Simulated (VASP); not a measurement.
# GeHBrO: screened Coulomb integrals of an active space by constrained RPA, by functional

GeHBrO, molecule in box, 4 atoms in the cell.

| Functional | Screened Coulomb integral, mean over all pairs of target states (eV) | Bare Coulomb integral, mean over all pairs (eV) | Screened exchange between different states, mean (eV) | Bare exchange between different states, mean (eV) | Time (s) |
|---|---|---|---|---|---|
| PBE | 6.53 | 7.82 | 0.24 | 0.43 | 144 |
| LDA | 6.56 | 7.85 | 0.23 | 0.42 | 136 |
| r2SCAN | 6.72 | 7.94 | 0.27 | 0.48 | 414 |
| PBE0 | 6.75 | 7.87 | 0.35 | 0.57 | 340 |

## Input of the first row

INCAR.step1:
```
SYSTEM = GeHBrO
ENCUT    = 420            ! plane-wave cutoff, eV
PREC     = Accurate       ! precision mode
ISMEAR   = -1             ! smearing method
SIGMA    = 0.02           ! smearing width, eV
LASPH    = .True.         ! aspherical terms in the spheres
EDIFF    = 1E-7           ! SCF threshold, eV
GGA      = PE             ! functional
ALGO     = Normal         ! electronic algorithm
NELM     = 150            ! most SCF steps
LWAVE    = .True.         ! write WAVECAR
LCHARG   = .False.        ! write CHGCAR
```

INCAR.step2, as INCAR.step1 but for:
```
- NELM = 150
+ NELM = 40
+ NELMIN = 12
+ NBANDS = 413
+ LOPTICS = .True.
```

INCAR.step3:
```
SYSTEM = GeHBrO
ENCUT    = 420            ! plane-wave cutoff, eV
PREC     = Accurate       ! precision mode
ISMEAR   = -1             ! smearing method
SIGMA    = 0.02           ! smearing width, eV
LASPH    = .True.         ! aspherical terms in the spheres
GGA      = PE             ! functional
ALGO     = CRPA           ! electronic algorithm
NBANDS   = 416            ! bands
ENCUTGW  = 80             ! cutoff of the response function
PRECFOCK = Fast         
LOCALIZED_BASIS= BLOCH        
LWAVE    = .False.        ! write WAVECAR
LCHARG   = .False.        ! write CHGCAR
NCRPA_BANDS= 14 15        
NTARGET_STATES= 14 15         
```

KPOINTS:
```
k-points
0
Gamma
  1 1 1
```

POSCAR:
```
GeHBrO
1.0
   11.5700000000      0.0000000000      0.0000000000
    0.0000000000     10.7100000000      0.0000000000
    0.0000000000      0.0000000000     10.7200000000
O Ge Br H
1 1 1 1
Direct
    0.3887942900      0.5531979500      0.4601958900
    0.4069965400      0.4413492100      0.5803171700
    0.6112057100      0.4200606900      0.5713526100
    0.4588720800      0.5799393100      0.4196828300
```

Commands (each step's output is kept before the next begins):
```
cat potpaw_PBE.64/O_GW/POTCAR potpaw_PBE.64/Ge_d_GW/POTCAR potpaw_PBE.64/Br_GW/POTCAR potpaw_PBE.64/H_GW/POTCAR > POTCAR
cp INCAR.step1 INCAR
mpirun -np 8 vasp_std > vasp.out
cp INCAR.step2 INCAR
mpirun -np 8 vasp_std > vasp.out
cp INCAR.step3 INCAR
mpirun -np 8 vasp_std > vasp.out
```

Changes of the last row against the first:
```
(all steps)
+ LHFCALC = True
+ AEXX = 0.25
```

VASP 6.6.1 took 144 s on 8 cores (Intel Xeon Platinum 8488C (Sapphire Rapids)), a shared host.
